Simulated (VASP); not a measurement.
OSZICAR of a VASP run on C$_{215}$Si:

### OSZICAR
```
...
RMM:   2    -0.196443715484E+04   -0.12704E-04   -0.23912E-03  2160   0.687E-02    0.577E-02
RMM:   3    -0.196443712137E+04    0.33462E-04   -0.42967E-04  2160   0.261E-02    0.216E-02
RMM:   4    -0.196443712786E+04   -0.64813E-05   -0.98084E-05  1814   0.110E-02
   5 F= -.19644371E+04 E0= -.19644289E+04  d E =-.580372E+01  mag=     1.0000
       N       E                     dE             d eps       ncg     rms          rms(c)
DAV:   1    -0.196384066631E+04    0.59646E+00   -0.24184E+02  2208   0.236E+01    0.368E+00
RMM:   2    -0.196416421333E+04   -0.32355E+00   -0.43757E+00  2160   0.314E+00    0.191E+00
RMM:   3    -0.196417118820E+04   -0.69749E-02   -0.60429E-01  2191   0.111E+00    0.106E+00
RMM:   4    -0.196417260376E+04   -0.14156E-02   -0.12506E-01  2203   0.439E-01    0.421E-01
RMM:   5    -0.196417399896E+04   -0.13952E-02   -0.18393E-02  2218   0.180E-01    0.163E-01
RMM:   6    -0.196417443988E+04   -0.44092E-03   -0.42778E-03  2259   0.818E-02    0.737E-02
RMM:   7    -0.196417449649E+04   -0.56605E-04   -0.81550E-04  2260   0.358E-02    0.341E-02
RMM:   8    -0.196417450819E+04   -0.11704E-04   -0.19825E-04  2124   0.173E-02    0.133E-02
RMM:   9    -0.196417451244E+04   -0.42493E-05   -0.47078E-05  1638   0.855E-03
   6 F= -.19641745E+04 E0= -.19641669E+04  d E =0.262615E+00  mag=     1.0000
       N       E                     dE             d eps       ncg     rms          rms(c)
DAV:   1    -0.196493878258E+04   -0.76427E+00   -0.72859E+01  2208   0.130E+01    0.226E+00
RMM:   2    -0.196502738140E+04   -0.88599E-01   -0.12557E+00  2160   0.169E+00    0.101E+00
RMM:   3    -0.196503127889E+04   -0.38975E-02   -0.18305E-01  2203   0.600E-01    0.553E-01
RMM:   4    -0.196503117891E+04    0.99975E-04   -0.34118E-02  2190   0.234E-01    0.190E-01
RMM:   5    -0.196503160157E+04   -0.42266E-03   -0.54657E-03  2233   0.960E-02    0.692E-02
RMM:   6    -0.196503169008E+04   -0.88503E-04   -0.11692E-03  2237   0.433E-02    0.358E-02
RMM:   7    -0.196503171240E+04   -0.22318E-04   -0.24427E-04  2241   0.196E-02    0.149E-02
RMM:   8    -0.196503171576E+04   -0.33672E-05   -0.52164E-05  1668   0.866E-03
   7 F= -.19650317E+04 E0= -.19650233E+04  d E =-.594588E+00  mag=     1.0000
       N       E                     dE             d eps       ncg     rms          rms(c)
DAV:   1    -0.196509611434E+04   -0.64402E-01   -0.35407E+01  2256   0.921E+00    0.124E+00
RMM:   2    -0.196513701617E+04   -0.40902E-01   -0.54919E-01  2160   0.113E+00    0.667E-01
RMM:   3    -0.196514026524E+04   -0.32491E-02   -0.91932E-02  2217   0.409E-01    0.334E-01
RMM:   4    -0.196514040705E+04   -0.14181E-03   -0.14302E-02  2207   0.155E-01    0.116E-01
RMM:   5    -0.196514055220E+04   -0.14515E-03   -0.21679E-03  2223   0.627E-02    0.463E-02
RMM:   6    -0.196514059905E+04   -0.46850E-04   -0.56620E-04  2244   0.292E-02    0.273E-02
RMM:   7    -0.196514060938E+04   -0.10336E-04   -0.11163E-04  2079   0.131E-02    0.111E-02
RMM:   8    -0.196514061058E+04   -0.11960E-05   -0.22261E-05  1418   0.579E-03
   8 F= -.19651406E+04 E0= -.19651329E+04  d E =-.108895E+00  mag=     1.0000
       N       E                     dE             d eps       ncg     rms          rms(c)
DAV:   1    -0.196516409183E+04   -0.23482E-01   -0.34141E+00  2256   0.285E+00    0.391E-01
RMM:   2    -0.196516798156E+04   -0.38897E-02   -0.52569E-02  2160   0.351E-01    0.207E-01
RMM:   3    -0.196516829226E+04   -0.31071E-03   -0.87190E-03  2212   0.127E-01    0.104E-01
RMM:   4    -0.196516830344E+04   -0.11178E-04   -0.14284E-03  2212   0.482E-02    0.346E-02
RMM:   5    -0.196516831676E+04   -0.13314E-04   -0.20297E-04  2219   0.192E-02    0.138E-02
RMM:   6    -0.196516832092E+04   -0.41674E-05   -0.51563E-05  1687   0.892E-03
   9 F= -.19651683E+04 E0= -.19651604E+04  d E =-.136605E+00  mag=     1.0000
       N       E                     dE             d eps       ncg     rms          rms(c)
DAV:   1    -0.196518763877E+04   -0.19322E-01   -0.11934E+01  2256   0.531E+00    0.772E-01
RMM:   2    -0.196520157617E+04   -0.13937E-01   -0.19343E-01  2160   0.673E-01    0.413E-01
RMM:   3    -0.196520225632E+04   -0.68015E-03   -0.31782E-02  2207   0.243E-01    0.197E-01
RMM:   4    -0.196520226221E+04   -0.58877E-05   -0.54648E-03  2201   0.934E-02    0.636E-02
RMM:   5    -0.196520230066E+04   -0.38445E-04   -0.81488E-04  2222   0.372E-02    0.280E-02
RMM:   6    -0.196520231582E+04   -0.15167E-04   -0.18916E-04  2239   0.168E-02    0.165E-02
RMM:   7    -0.196520231893E+04   -0.31073E-05   -0.34812E-05  1561   0.752E-03
  10 F= -.19652023E+04 E0= -.19651946E+04  d E =-.339980E-01  mag=     1.0000
       N       E                     dE             d eps       ncg     rms          rms(c)
DAV:   1    -0.196520820422E+04   -0.58884E-02   -0.10438E+00  2352   0.157E+00    0.234E-01
RMM:   2    -0.196520942039E+04   -0.12162E-02   -0.16865E-02  2160   0.199E-01    0.122E-01
RMM:   3    -0.196520949042E+04   -0.70031E-04   -0.27961E-03  2211   0.714E-02    0.595E-02
RMM:   4    -0.196520948370E+04    0.67276E-05   -0.44549E-04  2193   0.273E-02    0.181E-02
RMM:   5    -0.196520948818E+04   -0.44875E-05   -0.72755E-05  1891   0.110E-02
  11 F= -.19652095E+04 E0= -.19652017E+04  d E =-.411673E-01  mag=     1.0000
       N       E                     dE             d eps       ncg     rms          rms(c)
DAV:   1    -0.196521715287E+04   -0.76692E-02   -0.22663E+00  2256   0.236E+00    0.279E-01
RMM:   2    -0.196521990584E+04   -0.27530E-02   -0.35444E-02  2160   0.288E-01    0.166E-01
RMM:   3    -0.196522021249E+04   -0.30666E-03   -0.63542E-03  2249   0.104E-01    0.905E-02
RMM:   4    -0.196522017471E+04    0.37779E-04   -0.75523E-04  2168   0.376E-02    0.302E-02
RMM:   5    -0.196522018464E+04   -0.99218E-05   -0.16947E-04  2194   0.168E-02    0.116E-02
RMM:   6    -0.196522018742E+04   -0.27842E-05   -0.39863E-05  1583   0.771E-03
  12 F= -.19652202E+04 E0= -.19652125E+04  d E =-.106992E-01  mag=     1.0000
       N       E                     dE             d eps       ncg     rms          rms(c)
DAV:   1    -0.196522038802E+04   -0.20338E-03   -0.39914E-02  2544   0.313E-01    0.369E-02
RMM:   2    -0.196522043276E+04   -0.44739E-04   -0.58949E-04  2160   0.369E-02    0.217E-02
RMM:   3    -0.196522043839E+04   -0.56326E-05   -0.11125E-04  2178   0.135E-02    0.116E-02
RMM:   4    -0.196522043773E+04    0.65911E-06   -0.12014E-05  1305   0.481E-03
  13 F= -.19652204E+04 E0= -.19652127E+04  d E =-.109495E-01  mag=     1.0000
       N       E                     dE             d eps       ncg     rms          rms(c)
DAV:   1    -0.196522324061E+04   -0.28022E-02   -0.79943E-01  2256   0.140E+00    0.164E-01
RMM:   2    -0.196522419409E+04   -0.95348E-03   -0.12491E-02  2160   0.172E-01    0.100E-01
RMM:   3    -0.196522429489E+04   -0.10079E-03   -0.23300E-03  2250   0.630E-02    0.521E-02
RMM:   4    -0.196522428686E+04    0.80266E-05   -0.27879E-04  2170   0.228E-02    0.176E-02
RMM:   5    -0.196522429062E+04   -0.37605E-05   -0.60883E-05  1812   0.100E-02
  14 F= -.19652243E+04 E0= -.19652166E+04  d E =-.385289E-02  mag=     1.0000
       N       E                     dE             d eps       ncg     rms          rms(c)
DAV:   1    -0.196522430168E+04   -0.14823E-04   -0.30369E-03  2616   0.863E-02    0.100E-02
RMM:   2    -0.196522430386E+04   -0.21727E-05   -0.38661E-05  1596   0.953E-03    0.628E-03
RMM:   3    -0.196522430375E+04    0.10969E-06   -0.63121E-06  1275   0.342E-03    0.314E-03
RMM:   4    -0.196522430375E+04   -0.29831E-09   -0.13202E-06  1130   0.138E-03
  15 F= -.19652243E+04 E0= -.19652166E+04  d E =-.386602E-02  mag=     1.0000
       N       E                     dE             d eps       ncg     rms          rms(c)
DAV:   1    -0.196522502124E+04   -0.71750E-03   -0.22255E-01  2256   0.741E-01    0.871E-02
RMM:   2    -0.196522527475E+04   -0.25351E-03   -0.32720E-03  2160   0.878E-02    0.514E-02
RMM:   3    -0.196522530057E+04   -0.25825E-04   -0.59372E-04  2251   0.321E-02    0.254E-02
RMM:   4    -0.196522530049E+04    0.83186E-07   -0.78137E-05  2090   0.119E-02
  16 F= -.19652253E+04 E0= -.19652176E+04  d E =-.996743E-03  mag=     1.0000
       N       E                     dE             d eps       ncg     rms          rms(c)
DAV:   1    -0.196522532808E+04   -0.27502E-04   -0.57331E-03  2544   0.119E-01    0.139E-02
RMM:   2    -0.196522533381E+04   -0.57372E-05   -0.83521E-05  2141   0.140E-02    0.816E-03
RMM:   3    -0.196522533399E+04   -0.17639E-06   -0.12616E-05  1307   0.499E-03    0.396E-03
RMM:   4    -0.196522533402E+04   -0.32385E-07   -0.22379E-06  1279   0.186E-03
  17 F= -.19652253E+04 E0= -.19652176E+04  d E =-.103027E-02  mag=     1.0000
       N       E                     dE             d eps       ncg     rms          rms(c)
DAV:   1    -0.196522548596E+04   -0.15197E-03   -0.39364E-02  2256   0.309E-01    0.402E-02
RMM:   2    -0.196522552529E+04   -0.39333E-04   -0.56636E-04  2160   0.366E-02    0.221E-02
RMM:   3    -0.196522552811E+04   -0.28121E-05   -0.10220E-04  2194   0.137E-02    0.965E-03
RMM:   4    -0.196522552913E+04   -0.10271E-05   -0.17555E-05  1352   0.532E-03
  18 F= -.19652255E+04 E0= -.19652178E+04  d E =-.195111E-03  mag=     1.0000
       N       E                     dE             d eps       ncg     rms          rms(c)
DAV:   1    -0.196522553484E+04   -0.67342E-05   -0.10383E-03  2544   0.504E-02    0.664E-03
RMM:   2    -0.196522553557E+04   -0.72859E-06   -0.13592E-05  1288   0.564E-03    0.357E-03
RMM:   3    -0.196522553548E+04    0.92208E-07   -0.18196E-06  1244   0.198E-03    0.162E-03
RMM:   4    -0.196522553544E+04    0.38883E-07   -0.16276E-07   449   0.828E-04
  19 F= -.19652255E+04 E0= -.19652178E+04  d E =-.201415E-03  mag=     1.0000
```

Problem. Which electronic solver shows in the log?

Solution. Each ionic step opens with blocked Davidson (DAV) and goes on with RMM-DIIS (RMM), as ALGO = Fast does. The INCAR had ALGO = Fast.

Problem. How was spin treated?

Solution. Collinear spin (ISPIN = 2): the summary line carries one mag value, 1.00 μB in the cell.

Problem. Can the final energy be trusted as converged?

Solution. The run converged. It stopped with EDIFF = 1E-5, NELM = 100, NSW = 50 and EDIFFG = -0.03 after 19 ionic steps (PBE GGA, plane waves, VASP's PBE PAW potentials (set 64)).  The cell is charged, with a uniform compensating background. The supercell is sampled at Γ alone, which is coarse: total energies, pressure and levels can be off, energies of defects by several tenths of an eV.

The cell is a supercell with a defect, built from C (diamond): Si_C, charge +1. The missing electron leaves a hole spread over the whole cell at the top of diamond's valence band, not one bound at the silicon atom, so the energy isn't that of a localised charge state of the defect. The total moment is imposed (NUPDOWN), so this need not be the lowest spin state.
